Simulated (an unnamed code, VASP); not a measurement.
# WAu (W-Au-Au-W stack, (100) layers): VASP beside the unnamed code

One calculation is typed for both programs; each brings its own data sets. How far apart do they land? The cell is taken from a series of runs on this material, whose earlier steps may have relaxed, scaled, displaced or heated it; both programs get it as it stands.

Method: plane waves, with VASP 6.6.1 beside it; PBE, in the unnamed code.

### Step 1. The structure

The cell holds 4 atoms: 2 W and 2 Au. Cell: a = 2.681 Å, b = 2.681 Å, c = 37.456 Å, α = 90.0°, β = 90.0°, γ = 90.0°. It derives from WAu. Vacuum lies along c.

### Step 2. The unnamed code: zone-centre phonons, PBE

The unnamed code runs on its PAW soft_1 files.

Second derivatives magnify differences that forces hide, and they need a tight electronic threshold.

input.yaml

```yaml
crystal:
  lattice:
    - [2.6809381127, 0.0, 0.0]
    - [0.0, 2.6809381127, 0.0]
    - [0.0, 0.0, 37.4564816519]
  atoms:
    - { symbol: W, position: [0.0, 0.0, 0.1372357253] }
    - { symbol: Au, position: [0.5, 0.5, 0.1958113556] }
    - { symbol: Au, position: [0.0, 0.0, 0.2612523954] }
    - { symbol: W, position: [0.5, 0.5, 0.3198280257] }
  periodic: [true, true, false]
kpoints:
  mp_grid: { grid: [6, 6, 1] }
hamiltonian:
  xc: pbe
  pseudopotentials: { kind: paw, paw: { folder: soft_1 } }
scf:
  occupations: { method: methfessel_paxton, width: 0.2 }
output:
  eigenvalues: true
phonons:
  method: dfpt
  qmesh: [2, 2, 1]
  temperatures: { t_max: 1000, t_step: 50 }
  qpath:
    path: [[0.0, 0.0, 0.0], [0.0, 0.5, 0.0], [0.5, 0.5, 0.0], [0.0, 0.0, 0.0]]
    npoints: 10
```

Started as:

```sh
> dft run input.yaml --threads 4 --pin off --max-ram 12288MiB --backend cpu --events-out ev --progress --plain --runs-dir out
```

Numbers of over 12 decimals in the logs are rounded to 6 here.

The log of the run:

```text
Warning: crystal.symmetry: narrowed to the stabiliser of the run's FFT grids — unitary ops 16 → 8. A phonons.method: dfpt run fills in the rows of the dynamical matrix that it does not solve by its symmetry operations, which is exact only for operations that map its FFT grids onto themselves: filled in by any other, the frequencies could depend on the order in which like atoms are typed, or, by more than the grids' own error, on where the crystal sits among the grids' points. Excluded: 8 operations. The run can therefore solve more perturbations, solve them on more k-points, or both, and cost more. [rest of the remark cut]
Engine: dft, aarch64-unknown-linux-gnu
Pseudopotentials: kind: paw
Pseudopotential: W, paw, valence charge 14, recommended cutoff 420 eV (normal), soft_1/W.paw
Pseudopotential: Au, paw, valence charge 19, recommended cutoff 420 eV (normal), soft_1/Au.paw
Functional definition: PBE
  parameter kappa = 0.804
  parameter beta = 0.066725
  exchange = pbe_x(kappa = kappa, mu = beta*pi^2/3)
  correlation = pbe_c(beta = beta)
Crystal: 4 atoms, lattice volume = 269.216 Å³
Basis set: ecut = 420 eV, 5329 PW (Γ), exchange–correlation on 36×36×512 points (8 copies of the dense FFT grid, shifted against one another)
Bands: 40, of which v1, the nominal top of the filled ones, is band 33 counted from 1 (32 counted from 0)
Symmetry: 16 space group operations
k-points: 10 of 36 (irreducible under 8 space group operations)
Non-local potential: W, projectors of the file, l = 0: 3, l = 1: 2, l = 2: 2, l = 3: 1
Non-local potential: Au, projectors of the file, l = 0: 3, l = 1: 2, l = 2: 2, l = 3: 1
PAW form: soft (Blöchl's): semilocal exchange-correlation on the pseudo side does not see the compensation charge
PAW one-centre angular grid: W, 590 points (default); XC on 64 Gauss nodes
PAW one-centre angular grid: Au, 590 points (default); XC on 64 Gauss nodes
Initial density: superposition of atomic densities (neutral atoms: chi_scale 0, normalization atom)
Initial wavefunctions: pseudopotential atomic-orbital guess
Functional: x = pbe(κ = 0.804, μ = 0.219515), c = pbe(β = 0.066725)
SCF iter   1: F=—  HF=-47073.223336 eV  |F-HF|=—  |Δ(HF+E_count)|=         —  Δρ=6.05e-2  dr2=4.00e1  ethr=3.10e-3  ⟨swp⟩=13.8  Hψ=2772  notcnv=0
preconditioner: auto → LDOS  [insulator: Δε(μ)=0.323 eV  Ē_g=5.343 eV  σ=0.200 eV  W_gap=0.96  n_scr=24 (ndim 8)  ℏωp=13.2 eV  f_vac=0.698  D(μ)=1.09/eV (n_scr^D=10)  ε∞_Penn≈7.1  β→1.0]
SCF iter   2: F=—  HF=-47075.270844 eV  |F-HF|=—  |Δ(HF+E_count)|=    2.05e0  S|Δr|=    0.00e0  Δρ=5.99e-2  dr2=3.40e1  ethr=3.10e-3  ⟨swp⟩=5.5  Hψ=1341  notcnv=0  defer=9
SCF iter   3: F=—  HF=-47070.182510 eV  |F-HF|=—  |Δ(HF+E_count)|=    5.09e0  S|Δr|=    0.00e0  Δρ=1.94e-2  dr2=4.00e0  ethr=3.10e-3  ⟨swp⟩=4.4  Hψ=1184  notcnv=0  defer=17
SCF iter   4: F=—  HF=-47069.794544 eV  |F-HF|=—  |Δ(HF+E_count)|=   3.88e-1  S|Δr|=    0.00e0  Δρ=4.45e-3  dr2=2.54e-1  ethr=3.10e-3  ⟨swp⟩=3.4  Hψ=883  notcnv=0  defer=17
SCF iter   5: F=—  HF=-47069.780842 eV  |F-HF|=—  |Δ(HF+E_count)|=   1.37e-2  S|Δr|=    0.00e0  Δρ=1.20e-3  dr2=4.03e-2  ethr=3.84e-4  ⟨swp⟩=2.7  Hψ=697  notcnv=0  defer=17
SCF iter   6: F=—  HF=-47069.780045 eV  |F-HF|=—  |Δ(HF+E_count)|=   7.98e-4  S|Δr|=    0.00e0  Δρ=7.36e-4  dr2=1.47e-2  ethr=6.10e-5  ⟨swp⟩=2.2  Hψ=590  notcnv=0  defer=17
SCF iter   7: F=—  HF=-47069.779401 eV  |F-HF|=—  |Δ(HF+E_count)|=   6.44e-4  S|Δr|=    0.00e0  Δρ=2.15e-4  dr2=3.60e-4  ethr=2.23e-5  ⟨swp⟩=2.3  Hψ=500  notcnv=0  defer=17
SCF iter   8: F=—  HF=-47069.779464 eV  |F-HF|=—  |Δ(HF+E_count)|=   6.34e-5  S|Δr|=    0.00e0  Δρ=6.67e-5  dr2=4.58e-5  ethr=5.45e-7  ⟨swp⟩=3.5  Hψ=828  notcnv=0  defer=17
SCF iter   9: F=—  HF=-47069.779481 eV  |F-HF|=—  |Δ(HF+E_count)|=   1.66e-5  S|Δr|=    0.00e0  Δρ=5.13e-5  dr2=1.81e-5  ethr=6.94e-8  ⟨swp⟩=3.9  Hψ=926  notcnv=0  defer=17
SCF iter  10: F=—  HF=-47069.779465 eV  |F-HF|=—  |Δ(HF+E_count)|=   1.58e-5  S|Δr|=    0.00e0  Δρ=1.54e-5  dr2=2.93e-6  ethr=2.74e-8  ⟨swp⟩=3.3  Hψ=649  notcnv=0  defer=17
SCF iter  11: F=—  HF=-47069.779437 eV  |F-HF|=—  |Δ(HF+E_count)|=   2.78e-5  S|Δr|=    0.00e0  Δρ=2.97e-6  dr2=3.65e-8  ethr=4.45e-9  ⟨swp⟩=3.2  Hψ=724  notcnv=0  defer=17
SCF iter  12: F=—  HF=-47069.779438 eV  |F-HF|=—  |Δ(HF+E_count)|=   3.50e-8  S|Δr|=    0.00e0  Δρ=1.32e-6  dr2=8.09e-9  ethr=5.54e-11  ⟨swp⟩=4.2  Hψ=1075  notcnv=0  defer=17
SCF iter  13: F=—  HF=-47069.779438 eV  |F-HF|=—  |Δ(HF+E_count)|=   1.71e-9  S|Δr|=    0.00e0  Δρ=2.72e-7  dr2=3.40e-10  ethr=1.23e-11  ⟨swp⟩=3.7  Hψ=811  notcnv=0  defer=17
SCF iter  14: F=-47069.779438 eV  HF=-47069.779438 eV  |F-HF|=5.75e-10  |Δ(HF+E_count)|=  3.13e-10  S|Δr|=    0.00e0  Δρ=4.41e-8  dr2=6.72e-12  ethr=1.00e-12  ⟨swp⟩=24.1  Hψ=4035  notcnv=0
SCF 1 converged in 14 iterations: F = -47069.779438 eV  dr2 = 6.72e-12
  greatest PAW one-centre occupation: 1.000 electrons in one spin orbital (limit 2), on the Au atom at site 2 (counted from 0), in its partial waves of l = 0
phonons: the bands overlap, so this run is a metal and interpolates without the dipole-dipole term. If the crystal is really an insulator or semiconductor, its LO-TO splitting is missing
NSCF: frozen V_eff on 10 k-points
WARN: eigensolver did not converge (k=0): 1 band(s) unlocked after 3 eigensolves, warm-restarted (20 sweeps on the last) at ethr=2.62e-12 eV (storage-precision floor; scheduled 1.00e-12 eV) (lowest unlocked band 39, counted from 0; max residual 4.10e-5 eV among the unlocked bands, 4.10e-5 eV over every band; other slots of this pass that fall short are told together in one closing line; warning suppressed until the next SCF loop or pass starts)
NSCF: frozen V_eff on 16 k-points
DFPT response loops at q = (0, 0, 0) (fractional): preconditioner auto → none (partly filled bands, converged f_vac=0.700); β = 0.50; Broyden in place of MSR1
NSCF: frozen V_eff on 32 k-points
DFPT response loops at q = (0, -0.5, 0) (fractional): mixed as the last ones told, above
NSCF: frozen V_eff on 32 k-points
DFPT response loops at q = (-0.5, -0.5, 0) (fractional): mixed as the last ones told, above
SCF converged after 14 iterations
Stability not checked: this state was not tested for a lower state beside it, because cold or Methfessel-Paxton smearing, or corrected tetrahedra, fill the levels in a way that the test cannot read (fill_not_monotonic; see scf.lower_state_search)
Free energy (F): -47069.779438 eV
Harris-Foulkes:  -47069.779438 eV  (|F-HF|=5.75e-10)
Internal energy: -47069.779260 eV  (E = F + TS)
E sigma→0 (E₀):  -47069.779393 eV
Entropy (-TS):   -0.000177 eV (-0.044 meV/atom)
Fermi energy:    -5.455122 eV
--- Per-component energies (eV) ---
  E_band       = -2357.312228
  E_kinetic    = 1992.908371
  E_local      = -363189.626178  (includes V_loc(G=0)·N_el)
  E_nonlocal   = 144.699915
  E_hartree    = 180394.513957
  E_xc         = -962.303127
  E_vxc        = -980.884146  (∫ρ·V_xc dr)
  E_paw        = -36616.616277  (= ΣΔE_a)
  E_vpaw       = -1113.442332  (= ΣTr[D̂ρ^β])
  E_aug_tail   = 0.003544  (compensation charges beyond the density's cutoff)
  E_ewald      = 171166.640535
  E_smearing   = -0.000177  (= −TS)
  E_closure    = -0.000000  (closes the sum)
  Σ components = -47069.779438   (vs F -47069.779438, Δ=0.00e0)
--- Band table (eV; the first three rows and the last of 10) ---
  k-point 0: bands = [... 29 lower, -8.1225, -7.8557, -7.7035, -6.8025, -5.9859, -5.2646, -2.8068, -2.8068, ... 3 higher]
  k-point 1: bands = [... 29 lower, -8.1753, -8.0530, -7.5618, -6.0525, -6.0176, -5.8936, -2.9852, -2.6384, ... 3 higher]
  k-point 2: bands = [... 29 lower, -8.3720, -7.0224, -6.4983, -5.6155, -4.7872, -4.4117, -3.3652, -3.3405, ... 3 higher]
  k-point 9: bands = [... 29 lower, -6.4465, -5.9378, -5.9378, -3.7112, -3.7112, -1.5648, -1.5648, 0.4093, ... 3 higher]
--- Phonons (Γ-DFPT): 8 representative perturbations + reference (Σ response iterations 44) ---
  ASR residual: 4.358e-4 → 0.000e0 eV/Å²; symmetrization residual: 1.429e-4 eV/Å²
  The last average, over the group as it would stand without the narrowing to the FFT grids, took up to 3.201e-5 eV/Å² of the zone centre's force constants
  ASR residual per site (eV/Å²): 3.38e-4 4.32e-4 4.36e-4 3.49e-4
  Γ frequencies (cm⁻¹): 0.00 0.00 0.00 3.04 3.04 57.81 75.12 75.12 77.98 77.98 121.88 128.11
--- Phonons (arbitrary-q DFPT): 3 irreducible q on the 2×2×1 mesh ---
  q = [0.0000, 0.0000, 0.0000] (star 1, of the zone-centre solve; hermiticity 4.02e-5, symmetrization 1.85e-12, taken by the last average 4.50e-6): -0.00 -0.00 0.00 3.04 3.04 57.81 75.12 75.12 77.98 77.98 121.88 128.11
  q = [0.0000, -0.5000, 0.0000] (star 2, 12 solved perturbations on 16 of 36 k-point pairs; hermiticity 5.13e-6, symmetrization 3.62e-9, taken by the last average 1.08e-6): 39.12 39.12 43.99 43.99 71.99 71.99 129.34 129.34 138.41 138.41 205.23 205.23
  q = [-0.5000, -0.5000, 0.0000] (star 1, 8 solved perturbations in 104 linear systems a pass and spin channel, the states on 16 of 36 k-point pairs; hermiticity 4.94e-6, symmetrization 1.82e-9, taken by the last average 1.22e-6): 64.17 64.17 127.15 127.15 130.39 130.39 155.89 155.89 188.29 188.29 194.08 194.08
  sum rule: each row above includes the acoustic sum rule's correction from the zone centre's row sums; it moved no ω² by more than (0.78 cm⁻¹)²
  mesh force constants: q→R imaginary residual 7.85e-18; ASR residual 4.358e-4 → 0.000e0 eV/Å²; symmetrization residual 8.882e-15 eV/Å²
  interpolated dispersion: 31 rows × 12 modes
  density of states and harmonic sums: on the 24×24×1 q-mesh, interpolated from the force constants of a 2×2×1 supercell (no non-analytic term)
  largest difference from the sums on the solved wave vectors: F 2.84e-2 eV, S 1.20e-4 and C_V 6.42e-5 eV/K
  zero-point energy: 0.081185 eV/cell   skipped modes (ω ≤ 0): 3   left out of the sums: 4.34e-4 of the cell's modes: C_V's classical limit lies that fraction below 3 k_B per atom; for a crystal, a wire or a layer, F and S can be off by more, and a phonons.interpolated_qmesh denser along its periods is the remedy for the sampling
```

Wall time 2.9 min (4 threads of Arm Neoverse V2, shared host); peak memory 1.1 GiB.

(Part 1 of 2 ends here.)

[Lines on the potential files, build, host, timing and source positions are cut from VASP's logs without a mark.]

[Logs are printed without paths, hosts, clocks, repeated set-up lines and the standing remarks that a program may print on its own settings, such as how far it seeks lower states.]

[Hosts, paths, dates, database ids (printed as entryN), source tags and the programs' standing remarks are cut or masked in the printed files.]

[VASP runs that did not converge can be left out without a line of their own.]
